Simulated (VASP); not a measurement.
A convergence study with VASP on Al$_{3}$Sc (L1_2): one setting is varied, all else stays as given below, so the limit is that of these other settings.

```
Al3Sc
1.0
    4.10000     0.00000     0.00000
    0.00000     4.10000     0.00000
    0.00000     0.00000     4.10000
Sc Al
1 3
Cartesian
  0.00000   0.00000   0.00000
  0.00000   2.05000   2.05000
  2.05000   0.00000   2.05000
  2.05000   2.05000   0.00000
```

Method: PBE GGA, VASP's PBE PAW potentials (set 64) (plane waves; VASP). The tightest run used: 550 eV cut-off, 16×16×16 Γ-centred mesh, tetrahedra with Blöchl corrections, potentials Sc_sv Al.

Task: The settings run are 3×3×3 mesh; 4×4×4 mesh; 5×5×5 mesh; 6×6×6 mesh; 7×7×7 mesh; 8×8×8 mesh; 9×9×9 mesh; 10×10×10 mesh; 11×11×11 mesh; 12×12×12 mesh; 13×13×13 mesh; 14×14×14 mesh; 15×15×15 mesh; 16×16×16 mesh. From which on does the stress (every component) stay within 0.2 GPa of the tightest run?

Result: From 5×5×5 mesh on: it is off by 0.03 there and by no more than 0.2 in any finer run, while 4×4×4 mesh is off by 0.22.
```
setting        E (eV/atom)  pressure (GPa)  irreducible k-points  difference judged (GPa)
-------------  -----------  --------------  --------------------  -----------------------
3×3×3 mesh         -4.7978            0.42                     4                     0.05
4×4×4 mesh         -4.8388            0.60                    10                     0.22
5×5×5 mesh         -4.8287            0.40                    10                     0.03
6×6×6 mesh         -4.8277            0.41                    20                     0.04
7×7×7 mesh         -4.8256            0.27                    20                     0.10
8×8×8 mesh         -4.8257            0.38                    35                     0.01
9×9×9 mesh         -4.8249            0.35                    35                     0.03
10×10×10 mesh      -4.8250            0.35                    56                     0.02
11×11×11 mesh      -4.8248            0.36                    56                     0.01
12×12×12 mesh      -4.8249            0.37                    84                     0.01
13×13×13 mesh      -4.8248            0.38                    84                     0.01
14×14×14 mesh      -4.8248            0.37                   120                     0.00
15×15×15 mesh      -4.8248            0.38                   120                     0.00
16×16×16 mesh      -4.8248            0.37                   165                     0.00
```

The compound is Al3Sc in the L1_2 structure. The cell was not relaxed at this level.
